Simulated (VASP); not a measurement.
# C20N (a cell with a defect) in VASP: a series of runs, part 2 of 4

VASP 6.6.1. Earlier steps stand in the parts before.

**3. Single point, PBE0, collinear spin**

File POSCAR:

```
C20N
1.0
    7.1076060000      0.0000000000      0.0000000000
    0.0000000000      7.1076060000      0.0000000000
    0.0000000000      0.0000000000      7.1076060000
C N
60 3
Direct
    0.0004435040     -0.0010165509     -0.0003238876
    0.0028368952      0.2497059556      0.2503855493
    0.2511386543      0.0013717454      0.2503927130
    0.2511646437      0.2496926768      0.0020639845
    0.1263020053      0.1248459789      0.1255297332
    0.1290907950      0.3770552347      0.3777391242
    0.3784914289      0.1276133543      0.3777477542
    0.3785078583      0.3770445250      0.1283182276
    0.0007130826     -0.0007697338      0.4996630848
   -0.0007899240      0.2488046757      0.7493689068
    0.2503104693     -0.0022421342      0.7493504239
    0.2527814553      0.2513264937      0.5056269266
    0.1247870343      0.1233079083      0.6250668292
    0.1243430412      0.3741634016      0.8763420052
    0.3756510817      0.1228970460      0.8763301706
    0.0006956120      0.4989534397     -0.0000678542
   -0.0008000614      0.7486478460      0.2495200017
    0.2527893760      0.5049237080      0.2520046347
    0.2502705204      0.7486666212     -0.0015590215
    0.1247695673      0.6243642978      0.1240096915
    0.1243456291      0.8756235569      0.3748635122
    0.3756116992      0.8756470079      0.1235765188
    0.0005417428      0.4991069773      0.4998145509
    0.0017208723      0.7483026502      0.7489796082
    0.2514848977      0.4936765937      0.7491536422
    0.2515241590      0.7484687247      0.4943736123
    0.1283497413      0.6215441654      0.6222210501
    0.1256170312      0.8735690116      0.8742365239
    0.3763076793      0.6221201186      0.8731274152
    0.3763381238      0.8724323089      0.6228181473
    0.5004147986     -0.0007694769     -0.0000727589
    0.5063777202      0.2513110856      0.2520261086
    0.7501327491     -0.0022416522      0.2495135411
    0.7501059243      0.2488255592     -0.0015594131
    0.6258206018      0.1233126946      0.1240113330
    0.8771299451      0.1228804521      0.3748599528
    0.8770879811      0.3741659561      0.1235781228
    0.5005800530     -0.0009244859      0.4998055200
    0.4951664383      0.2500531062      0.7491532007
    0.7497447155      0.0002305603      0.7489822514
    0.7499430274      0.2500273498      0.4943729216
    0.6230168571      0.1268780892      0.6222276880
    0.6235908543      0.3748863878      0.8731282289
    0.8749995998      0.1241337208      0.8742474878
    0.8739130160      0.3748517004      0.6228210900
    0.5005626729      0.4991159306     -0.0002378154
    0.4951533665      0.7484756939      0.2507192711
    0.7499088894      0.4936812658      0.2507264705
    0.7497587978      0.7482879506      0.0009282661
    0.6229913762      0.6215464629      0.1275649332
    0.6235914339      0.8724437088      0.3755460141
    0.8738876323      0.6221028788      0.3755559803
    0.8750122508      0.8735410595      0.1248414269
    0.5009754149      0.7471660958      0.7478806373
    0.7486617591      0.4995133261      0.7478673426
    0.7486461217      0.7471852264      0.5001951290
    0.6379051034      0.6364400063      0.6371262071
    0.6247771777      0.8751770974      0.8758814016
    0.8766710637      0.6233342634      0.8758717637
    0.8766444102      0.8751809899      0.6240156806
    0.3657451035      0.3642888766      0.6368600386
    0.3657621056      0.6361558450      0.3649750102
    0.6376476617      0.3642652072      0.3649561966
```

File INCAR.step1:

```
ALGO     = Normal         # electronic algorithm
EDIFF    = 1E-5           # SCF threshold, eV
ENCUT    = 520            # plane-wave cutoff, eV
GGA      = PE             # functional
ISIF     = 2              # what is computed and relaxed
ISMEAR   = -1             # smearing method
ISPIN    = 2              # spin polarisation
LASPH    = T              # aspherical terms in the spheres
LCHARG   = F              # write CHGCAR
LORBIT   = 11             # projections on sites
LREAL    = Auto         
LUSENCCL = F            
LWAVE    = T              # write WAVECAR
MAGMOM   = 0.01 0 0 0 0.01 0.01 0.01 0.01 0.01 0 0 0 0.01 0.02 0.02 0.01 0 0 0 0.01 0.02 0.02 0 0 0 0 0.01 0.01 0.01 0.01 0.01 0 0 0 0.01 0.02 0.02 0 0 0 0 0.01 0.01 0.01 0.01 0 0 0 0 0.01 0.01 0.01 0.01 0.01 0.01 0.01 0.01 0.01 0.01 0.01 0.09 0.09 0.09 # initial moments
NBANDS   = 168            # bands
NELM     = 150            # most SCF steps
NUPDOWN  = 1.0            # fixed moment
PREC     = Accurate       # precision mode
SIGMA    = 0.01           # smearing width, eV
```

File INCAR.step2:

```
AEXX     = 0.25           # exact-exchange fraction
ALGO     = Normal         # electronic algorithm
EDIFF    = 1E-6           # SCF threshold, eV
ENCUT    = 520            # plane-wave cutoff, eV
GGA      = PE             # functional
ISIF     = 2              # what is computed and relaxed
ISMEAR   = -1             # smearing method
ISPIN    = 2              # spin polarisation
ISTART   = 1            
LASPH    = T              # aspherical terms in the spheres
LCHARG   = F              # write CHGCAR
LHFCALC  = T              # exact exchange
LORBIT   = 11             # projections on sites
LREAL    = Auto         
LUSENCCL = F            
LWAVE    = F              # write WAVECAR
MAGMOM   = 0.01 0 0 0 0.01 0.01 0.01 0.01 0.01 0 0 0 0.01 0.02 0.02 0.01 0 0 0 0.01 0.02 0.02 0 0 0 0 0.01 0.01 0.01 0.01 0.01 0 0 0 0.01 0.02 0.02 0 0 0 0 0.01 0.01 0.01 0.01 0 0 0 0 0.01 0.01 0.01 0.01 0.01 0.01 0.01 0.01 0.01 0.01 0.01 0.09 0.09 0.09 # initial moments
NBANDS   = 168            # bands
NELM     = 150            # most SCF steps
NUPDOWN  = 1.0            # fixed moment
PREC     = Accurate       # precision mode
PRECFOCK = Fast         
SIGMA    = 0.01           # smearing width, eV
```

File KPOINTS:

```
k-points
0
Gamma
  1 1 1
```

Potentials or basis: VASP PAW PBE potentials, release 64 (C, N).

Started as:

```
cat potpaw_PBE.64/C/POTCAR potpaw_PBE.64/N/POTCAR > POTCAR
cp INCAR.step1 INCAR
mpirun -np 1 vasp_gam > vasp.out
cp INCAR.step2 INCAR
mpirun -np 1 vasp_gam > vasp.out
```

It took 5.6 min on 1 × NVIDIA H100 80GB with 1 thread of AMD EPYC 7R13 (Zen 3), shared host; peak memory 1.4 GiB.

Results (log left out):

* Free energy: -690.0091 eV
* Pressure: -2.4 GPa
* Largest force: 0.232 eV/Å
* Net moment: 1.00 μB per cell
* Site moments: C +0.00, +0.01, -0.00, -0.02, +0.45, +0.04 (each value once); N +0.02 μB
* Valence electrons inside the program's atomic spheres: C 2.58, 2.60, 2.62, 2.54, 2.61, 2.55, 2.59 (each value once); N 3.93, 3.94 (each value once)

Forces on the atoms (eV/Å):
```
C    0.003  0.020  0.014
C    0.005 -0.004  0.000
C    0.005 -0.003  0.001
C    0.004 -0.002 -0.001
C   -0.014 -0.008 -0.011
C   -0.005 -0.014 -0.011
C   -0.011 -0.002 -0.017
C   -0.014 -0.017 -0.002
C   -0.004  0.009  0.021
C    0.022  0.001  0.018
C    0.003  0.015  0.022
C   -0.032 -0.031  0.033
C   -0.004 -0.002 -0.053
C    0.010  0.001 -0.032
C    0.002  0.011 -0.034
C   -0.004  0.029  0.004
C    0.024  0.022  0.000
C   -0.026  0.035 -0.021
C    0.008  0.019  0.017
C   -0.002 -0.054 -0.005
C    0.010 -0.028  0.003
C    0.008 -0.031  0.004
C    0.016  0.014  0.003
C    0.024  0.017  0.017
C   -0.030  0.007  0.046
C   -0.032  0.038  0.002
C   -0.011  0.011  0.014
C   -0.006 -0.010 -0.011
C   -0.004 -0.021 -0.022
C   -0.001 -0.025 -0.019
C    0.014  0.012  0.008
C    0.036 -0.030 -0.035
C    0.026  0.013  0.001
C    0.028 -0.001  0.018
C   -0.049 -0.003  0.000
C   -0.040  0.016  0.006
C   -0.033  0.005  0.011
C   -0.004  0.032  0.007
C   -0.005 -0.031  0.039
C    0.022  0.024  0.020
C    0.044 -0.028 -0.005
C    0.012 -0.021  0.012
C   -0.018 -0.009 -0.023
C   -0.010 -0.008 -0.011
C   -0.023 -0.002 -0.018
C   -0.001  0.013  0.028
C   -0.003  0.038 -0.030
C    0.046 -0.003 -0.033
C    0.019  0.016  0.025
C    0.017  0.006 -0.018
C   -0.014 -0.024  0.000
C   -0.016 -0.017 -0.006
C   -0.012 -0.011 -0.007
C   -0.075  0.155  0.154
C    0.151 -0.081  0.156
C    0.156  0.152 -0.076
C    0.032  0.032  0.033
C   -0.038 -0.061 -0.059
C   -0.065 -0.041 -0.061
C   -0.060 -0.054 -0.038
N   -0.044 -0.048  0.011
N   -0.044  0.013 -0.048
N    0.008 -0.049 -0.041
```

Stress tensor (GPa, compression positive):
```
-2.36 -1.35 -1.34
-1.35 -2.36 -1.36
-1.34 -1.36 -2.37
```

Caveat: the k points lie up to 0.88 Å⁻¹ apart, too coarse for converged energies, forces and pressures; the PAW data sets were made with another functional, which shifts forces and pressure a little; the total moment is fixed, so each spin has its own Fermi level and the state may be an excited one.

**4. Single point, PBE0, collinear spin**

File POSCAR:

```
C20N
1.0
    7.1076060000      0.0000000000      0.0000000000
    0.0000000000      7.1076060000      0.0000000000
    0.0000000000      0.0000000000      7.1076060000
C N
60 3
Direct
    0.0004586677     -0.0010062332     -0.0003130466
    0.0024089121      0.2497892890      0.2504821041
    0.2512537594      0.0009439474      0.2504824711
    0.2512541984      0.2497889412      0.0016371647
    0.1257970614      0.1243322250      0.1250253486
    0.1283745313      0.3766683769      0.3773614241
    0.3781331645      0.1269093846      0.3773615770
    0.3781332943      0.3766682853      0.1276026981
    0.0015242659      0.0000593942      0.5003992578
   -0.0007397922      0.2495375587      0.7490359469
    0.2510027222     -0.0022046764      0.7490360640
    0.2524498328      0.2509849014      0.5051664583
    0.1242593991      0.1227942712      0.6245647827
    0.1242683711      0.3740473968      0.8758597810
    0.3755126642      0.1228030600      0.8758600077
    0.0015244295      0.4997060305      0.0007522619
   -0.0007397159      0.7483427026      0.2502307762
    0.2524499413      0.5044732688      0.2516780761
    0.2510026110      0.7483428190     -0.0015114594
    0.1242593356      0.6238714709      0.1234875812
    0.1242680249      0.8751665677      0.3747408456
    0.3755123040      0.8751666199      0.1234967210
    0.0001669039      0.4994755113      0.5001685731
    0.0022040479      0.7487481971      0.7494409449
    0.2527139355      0.4948055119      0.7481795253
    0.2527142356      0.7474864564      0.4954987288
    0.1283746111      0.6214683529      0.6221613849
    0.1258742135      0.8732844254      0.8739775436
    0.3775714760      0.6224423943      0.8723853153
    0.3775716971      0.8716919404      0.6231358880
    0.5011709354      0.0000591649      0.0007528026
    0.5059381039      0.2509848358      0.2516780970
    0.7498077965     -0.0022047284      0.2502308831
    0.7498076469      0.2495376361     -0.0015115470
    0.6253364608      0.1227943424      0.1234875990
    0.8766317397      0.1228033486      0.3747406006
    0.8766316818      0.3740476391      0.1234961030
    0.5009403492     -0.0012981301      0.5001687314
    0.4962705232      0.2512490854      0.7481795601
    0.7502126633      0.0007388955      0.7494414065
    0.7489512341      0.2512488924      0.4954986624
    0.6229332217      0.1269094553      0.6221615278
    0.6239075421      0.3761067195      0.8723851437
    0.8747492076      0.1244091717      0.8739775601
    0.8731571472      0.3761064794      0.6231354640
    0.5009404426      0.4994754432     -0.0006049447
    0.4962705511      0.7474863474      0.2519422177
    0.7489513478      0.4948054782      0.2519421490
    0.7502131448      0.7487477538      0.0014321354
    0.6229332541      0.6214682887      0.1276027082
    0.6239073964      0.8716920843      0.3767997607
    0.8731569156      0.6224425126      0.3767997936
    0.8747492947      0.8732842758      0.1251024099
    0.5050498371      0.7474729394      0.7481663860
    0.7489381612      0.5035848042      0.7481660551
    0.7489380575      0.7474731672      0.5042779913
    0.6352961801      0.6338310976      0.6345242782
    0.6247377110      0.8756119052      0.8763055105
    0.8770772094      0.6232728712      0.8763049637
    0.8770768448      0.8756122091      0.6239660591
    0.3630612657      0.3615962636      0.6365289560
    0.3630615412      0.6358356832      0.3622896816
    0.6373007264      0.3615962135      0.3622893559
```

File INCAR.step1:

```
  ALGO = Normal
  EDIFF = 1E-5
  ENCUT = 520
  GGA = PE
  ISIF = 2
  ISMEAR = -1
  ISPIN = 2
  LASPH = T
  LCHARG = F
  LORBIT = 11
  LREAL = Auto
  LUSENCCL = F
  LWAVE = T
  MAGMOM = 0 0 0 0 0 0 0 0 0 0 0 0 0 0 0 0 0 0 0 0 0 0 0 0 0 0 0 0 0.01 0.01 0 0 0 0 0 0 0 0 0 0 0 0 0.01 0 0.01 0 0 0 0 0 0.01 0.01 0 -0.01 -0.01 -0.01 0.36 0.03 0.03 0.03 0.02 0.02 0.02
  NBANDS = 168
  NELM = 150
  NUPDOWN = 1.0
  PREC = Accurate
  SIGMA = 0.01
```

File INCAR.step2:

```
  AEXX = 0.25
  ALGO = Normal
  EDIFF = 1E-6
  ENCUT = 520
  GGA = PE
  ISIF = 2
  ISMEAR = -1
  ISPIN = 2
  ISTART = 1
  LASPH = T
  LCHARG = F
  LHFCALC = T
  LORBIT = 11
  LREAL = Auto
  LUSENCCL = F
  LWAVE = F
  MAGMOM = 0 0 0 0 0 0 0 0 0 0 0 0 0 0 0 0 0 0 0 0 0 0 0 0 0 0 0 0 0.01 0.01 0 0 0 0 0 0 0 0 0 0 0 0 0.01 0 0.01 0 0 0 0 0 0.01 0.01 0 -0.01 -0.01 -0.01 0.36 0.03 0.03 0.03 0.02 0.02 0.02
  NBANDS = 168
  NELM = 150
  NUPDOWN = 1.0
  PREC = Accurate
  PRECFOCK = Fast
  SIGMA = 0.01
```

KPOINTS is that of step 3.

Started as:

```
cat potpaw_PBE.64/C/POTCAR potpaw_PBE.64/N/POTCAR > POTCAR
cp INCAR.step1 INCAR
mpirun -np 1 vasp_gam > vasp.out
cp INCAR.step2 INCAR
mpirun -np 1 vasp_gam > vasp.out
```

Wall time 5 min (1 × NVIDIA H100 80GB with 1 thread of AMD EPYC 7R13 (Zen 3), shared host); peak memory 1.4 GiB.

Results (log left out):

```yaml
Free_energy: -689.8532 eV
Pressure: -2.2 GPa
Largest_force: 1.376 eV/Å
Net_moment: 1.00 μB per cell
Site_moments: C +0.00, +0.01, -0.00, -0.02, +0.45, +0.04 (each value once); N +0.03 μB
Valence_electrons_inside_the_program's_atomic_spheres: C 2.58, 2.60, 2.62, 2.55, 2.59, 2.61 (each value once); N 3.95
```

Forces in eV/Å, atoms in the order of the input:
```
C   -0.053 -0.053 -0.053
C   -0.070 -0.121 -0.121
C   -0.121 -0.070 -0.121
C   -0.121 -0.121 -0.070
C    0.149  0.149  0.149
C    0.057  0.076  0.076
C    0.076  0.057  0.076
C    0.076  0.076  0.057
C   -0.401 -0.401 -0.432
C   -0.127 -0.117  0.061
C   -0.117 -0.127  0.061
C   -0.258 -0.258 -0.049
C    0.209  0.209  0.082
C    0.210  0.333  0.094
C    0.333  0.210  0.094
C   -0.401 -0.432 -0.401
C   -0.127  0.061 -0.117
C   -0.258 -0.049 -0.258
C   -0.117  0.061 -0.127
C    0.209  0.082  0.209
C    0.210  0.094  0.333
C    0.333  0.094  0.210
C    0.092 -0.133 -0.133
C    0.021 -0.062 -0.062
C   -0.418 -0.465  0.175
C   -0.418  0.175 -0.465
C    0.112  0.094  0.094
C    0.119  0.125  0.125
C    0.056  0.025  0.083
C    0.056  0.083  0.025
C   -0.432 -0.401 -0.401
C   -0.049 -0.258 -0.258
C    0.061 -0.127 -0.117
C    0.061 -0.117 -0.127
C    0.082  0.209  0.209
C    0.094  0.210  0.333
C    0.094  0.333  0.210
C   -0.133  0.092 -0.133
C   -0.465 -0.418  0.175
C   -0.062  0.021 -0.062
C    0.175 -0.418 -0.465
C    0.094  0.112  0.094
C    0.025  0.056  0.083
C    0.125  0.119  0.125
C    0.083  0.056  0.025
C   -0.133 -0.133  0.092
C   -0.465  0.175 -0.418
C    0.175 -0.465 -0.418
C   -0.062 -0.062  0.021
C    0.094  0.094  0.112
C    0.025  0.083  0.056
C    0.083  0.025  0.056
C    0.125  0.125  0.119
C   -1.365  0.126  0.126
C    0.126 -1.365  0.126
C    0.126  0.126 -1.365
C    0.571  0.571  0.571
C    0.460 -0.077 -0.077
C   -0.077  0.460 -0.077
C   -0.077 -0.077  0.460
N    0.591  0.591  0.152
N    0.591  0.152  0.591
N    0.152  0.591  0.591
```

Stress tensor (GPa, compression positive):
```
-2.20 -1.01 -1.01
-1.01 -2.20 -1.01
-1.01 -1.01 -2.20
```

Caveat: the k points lie up to 0.88 Å⁻¹ apart, too coarse for converged energies, forces and pressures; the PAW data sets were made with another functional, which shifts forces and pressure a little; the total moment is fixed, so each spin has its own Fermi level and the state may be an excited one.

(Continued in part 3 of 4.)
